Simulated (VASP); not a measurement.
All values below come from r2SCAN meta-GGA, VASP's PBE PAW potentials (set 64) (plane waves; VASP 6.6.1).

The input files of a VASP run:

**KPOINTS**
```
kpoints
0
gamma
  5 5 5
0 0 0
```

**INCAR**
```
# general
SYSTEM  = BaTiO3
PREC    = Accurate
ENCUT   = 520
LREAL   = .False.
LASPH   = .True.

# electronic loop
EDIFF   = 1E-8
NELM    = 100
ALGO    = Normal
LMAXMIX = 4
LMIXTAU = .True.

# smearing
ISMEAR  = 0
SIGMA   = 0.05

# functional
METAGGA = R2SCAN

# ions
IBRION  = 1
NSW     = 30
ISIF    = 2
EDIFFG  = -0.001

# output
LWAVE   = .False.
LCHARG  = .False.
```

File POSCAR:
```
BaTiO3
1
    4.0084399891     0.0000000000    -0.0000000000
    0.0000000000     4.0084399891     0.0000000000
    0.0000000000     0.0000000000     4.0084399891
Ba Ti O
1 1 3
Direct
  0.0000000000   0.0000000000   0.0000000000
  0.5000000000   0.5000000000   0.5000000000
  0.5000000000   0.0000000000   0.5000000000
  0.0000000000   0.5000000000   0.5000000000
  0.5000000000   0.5000000000   0.0000000000
```

POTCAR, in this order: Ba_sv Ti_sv O (PBE.64 set). Program: vasp_std.

The resulting files:

File OUTCAR:
```
 ion  position               nearest neighbor table
   1  0.000  0.000  0.000-   3 2.83   4 2.83   5 2.83   3 2.83   4 2.83   4 2.83   5 2.83   4 2.83
                             3 2.83   5 2.83   3 2.83   5 2.83   2 3.47   2 3.47   2 3.47   2 3.47
   2  0.500  0.500  0.500-   3 2.00   4 2.00   5 2.00   5 2.00   3 2.00   4 2.00   1 3.47   1 3.47
                             1 3.47   1 3.47   1 3.47   1 3.47   1 3.47   1 3.47
   3  0.500  0.000  0.500-   2 2.00   2 2.00   1 2.83   1 2.83   1 2.83   1 2.83
   4  0.000  0.500  0.500-   2 2.00   2 2.00   1 2.83   1 2.83   1 2.83   1 2.83
   5  0.500  0.500  0.000-   2 2.00   2 2.00   1 2.83   1 2.83   1 2.83   1 2.83
  LATTYP: Found a simple cubic cell.
 ALAT       =     4.0084399891
 Subroutine PRICEL returns:
 Original cell was already a primitive cell.
 Subroutine GETGRP returns: Found 48 space group operations
The static configuration has the point symmetry O_h .
The dynamic configuration has the point symmetry O_h .
 Subroutine INISYM returns: Found 48 space group operations
 Subroutine IBZKPT returns following result:
 Found     10 irreducible k-points:

 Following reciprocal coordinates:
            Coordinates               Weight
  0.000000  0.000000  0.000000      1.000000
  0.200000  0.000000  0.000000      6.000000
  0.400000  0.000000  0.000000      6.000000
  0.200000  0.200000  0.000000     12.000000
  0.400000  0.200000  0.000000     24.000000
  0.400000  0.400000  0.000000     12.000000
  0.200000  0.200000  0.200000      8.000000
  0.400000  0.200000  0.200000     24.000000
  0.400000  0.400000  0.200000     24.000000
  0.400000  0.400000  0.400000      8.000000
   k-points           NKPTS =     10   k-points in BZ     NKDIM =     10   number of bands    NBANDS=     24
   number of dos      NEDOS =    301   number of ions     NIONS =      5
   total plane-waves  NPLWV =  27000
   dimension x,y,z NGX =    30 NGY =   30 NGZ =   30
   dimension x,y,z NGXF=    60 NGYF=   60 NGZF=   60
   ions per type =               1   1   3
   PREC   = accura    normal or accurate (medium, high low for compatibility)
   ISTART =      0    job   : 0-new  1-cont  2-samecut
   ICHARG =      2    charge: 1-file 2-atom 10-const
...
```

### OSZICAR
```
       N       E                     dE             d eps       ncg     rms          rms(c)
DAV:   1     0.428417365318E+03    0.42842E+03   -0.22087E+04   480   0.186E+03
DAV:   2    -0.478399066236E+02   -0.47626E+03   -0.46522E+03   576   0.509E+02
DAV:   3    -0.949468342308E+02   -0.47107E+02   -0.45911E+02   736   0.152E+02
DAV:   4    -0.972373635398E+02   -0.22905E+01   -0.22896E+01   712   0.281E+01
DAV:   5    -0.973056936754E+02   -0.68330E-01   -0.68328E-01   696   0.376E+00    0.232E+01
DAV:   6    -0.745610160251E+02    0.22745E+02   -0.50774E+01   720   0.783E+01    0.718E+00
DAV:   7    -0.734311293992E+02    0.11299E+01   -0.48463E+00   560   0.149E+01    0.412E+00
DAV:   8    -0.768501660358E+02   -0.34190E+01   -0.17217E+00   600   0.116E+01    0.191E+00
DAV:   9    -0.739141195012E+02    0.29360E+01   -0.12819E+00   520   0.907E+00    0.911E-01
DAV:  10    -0.742290299547E+02   -0.31491E+00   -0.26861E-01   592   0.433E+00    0.532E-01
DAV:  11    -0.741289484486E+02    0.10008E+00   -0.59691E-02   552   0.229E+00    0.273E-01
DAV:  12    -0.742251472368E+02   -0.96199E-01   -0.52705E-02   552   0.212E+00    0.118E-01
DAV:  13    -0.742322009084E+02   -0.70537E-02   -0.43297E-03   560   0.653E-01    0.808E-02
DAV:  14    -0.742308474632E+02    0.13534E-02   -0.21855E-03   488   0.515E-01    0.241E-02
DAV:  15    -0.742326220536E+02   -0.17746E-02   -0.81224E-04   480   0.324E-01    0.216E-02
DAV:  16    -0.742327784751E+02   -0.15642E-03   -0.13537E-04   656   0.112E-01    0.554E-03
DAV:  17    -0.742327888931E+02   -0.10418E-04   -0.15914E-05   640   0.318E-02    0.858E-03
DAV:  18    -0.742327834587E+02    0.54344E-05   -0.71987E-06   520   0.251E-02    0.360E-03
DAV:  19    -0.742327880733E+02   -0.46146E-05   -0.21058E-06   520   0.148E-02    0.360E-03
DAV:  20    -0.742327887279E+02   -0.65463E-06   -0.44138E-07   648   0.538E-03    0.857E-04
DAV:  21    -0.742327889346E+02   -0.20662E-06   -0.40066E-08   528   0.176E-03    0.553E-04
DAV:  22    -0.742327890168E+02   -0.82289E-07   -0.15574E-08   344   0.107E-03    0.567E-04
DAV:  23    -0.742327889614E+02    0.55459E-07   -0.80979E-09   248   0.898E-04    0.266E-04
DAV:  24    -0.742327889038E+02    0.57571E-07   -0.38237E-09   264   0.657E-04    0.511E-05
DAV:  25    -0.742327889087E+02   -0.49322E-08   -0.90163E-10   264   0.276E-04
   1 F= -.74232789E+02 E0= -.74232789E+02  d E =-.742328E+02
```

OUTCAR:
```
------------------------ aborting loop because EDIFF is reached ----------------------------------------
  FORCE on cell =-STRESS in cart. coord.  units (eV):
  Direction    XX          YY          ZZ          XY          YZ          ZX
  --------------------------------------------------------------------------------------
  Total        0.0074306      0.0074306      0.0074306     -0.0000000      0.0000000      0.0000000
  in kB        0.1848465      0.1848465      0.1848465     -0.0000000      0.0000000      0.0000000
  external PRESSURE =       0.1848465 kB  Pullay stress =       0.0000000 kB
  volume of cell :       64.41
      direct lattice vectors                 reciprocal lattice vectors
     4.008439989  0.000000000  0.000000000     0.249473611  0.000000000  0.000000000
     0.000000000  4.008439989  0.000000000     0.000000000  0.249473611  0.000000000
     0.000000000  0.000000000  4.008439989     0.000000000  0.000000000  0.249473611
 POSITION                                       TOTAL-FORCE (eV/Angst)
 -----------------------------------------------------------------------------------
      0.00000      0.00000      0.00000         0.000000      0.000000      0.000000
      2.00422      2.00422      2.00422         0.000000      0.000000      0.000000
      2.00422      0.00000      2.00422         0.000000      0.000000      0.000000
      0.00000      2.00422      2.00422         0.000000      0.000000      0.000000
      2.00422      2.00422      0.00000         0.000000      0.000000      0.000000
 -----------------------------------------------------------------------------------
    total drift:                                0.000000      0.000000     -0.000000
  FREE ENERGIE OF THE ION-ELECTRON SYSTEM (eV)
  ---------------------------------------------------
  free  energy   TOTEN  =       -74.2327889087 eV

  energy  without entropy=      -74.2327889087  energy(sigma->0) =      -74.23278891

 reached required accuracy - stopping structural energy minimisation
```
(Selected blocks of OUTCAR.)

File OUTCAR:
```
 val. band max:        3.3802808634   @ k =   0.4000   0.4000   0.4000

 cond. band min:       5.6183753633   @ k =   0.0000   0.0000   0.0000


 Fermi energy:         3.6880642224

 k-point     1 :       0.0000    0.0000    0.0000
  band No.  band energies     occupation
      1     -55.4100      2.00000
      2     -30.5651      2.00000
      3     -30.5651      2.00000
      4     -30.5651      2.00000
      5     -21.9833      2.00000
      6     -14.3525      2.00000
      7     -13.7276      2.00000
      8     -13.7276      2.00000
      9      -6.7310      2.00000
     10      -6.7310      2.00000
     11      -6.7310      2.00000
     12       1.1266      2.00000
     13       1.1266      2.00000
     14       1.1266      2.00000
     15       2.3811      2.00000
     16       2.3811      2.00000
     17       2.3811      2.00000
     18       3.3378      2.00000
     19       3.3379      2.00000
     20       3.3379      2.00000
     21       5.6184      0.00000
     22       5.6184      0.00000
     23       5.6184      0.00000
     24       7.6309      0.00000

 k-point     2 :       0.2000    0.0000    0.0000
  band No.  band energies     occupation
      1     -55.4097      2.00000
      2     -30.5847      2.00000
      3     -30.5644      2.00000
      4     -30.5644      2.00000
      5     -21.9404      2.00000
      6     -14.3880      2.00000
      7     -13.7161      2.00000
      8     -13.6702      2.00000
      9      -6.6737      2.00000
     10      -6.6737      2.00000
     11      -6.5955      2.00000
     12       0.5097      2.00000
     13       1.0187      2.00000
     14       1.0187      2.00000
     15       2.0292      2.00000
     16       2.0292      2.00000
     17       2.0748      2.00000
     18       2.5293      2.00000
     19       3.0959      2.00000
     20       3.0959      2.00000
     21       5.6686      0.00000
     22       6.2867      0.00000
     23       6.2867      0.00000
     24       7.6337      0.00000
...
```

Unless said otherwise, spin-orbit coupling is left out, though it shifts the bands of the heavy elements here.

The compound is BaTiO3 in the cubic perovskite structure, the ideal cubic form; the compound distorts at low or room temperature. It was relaxed first. The start is the result of an earlier pass.
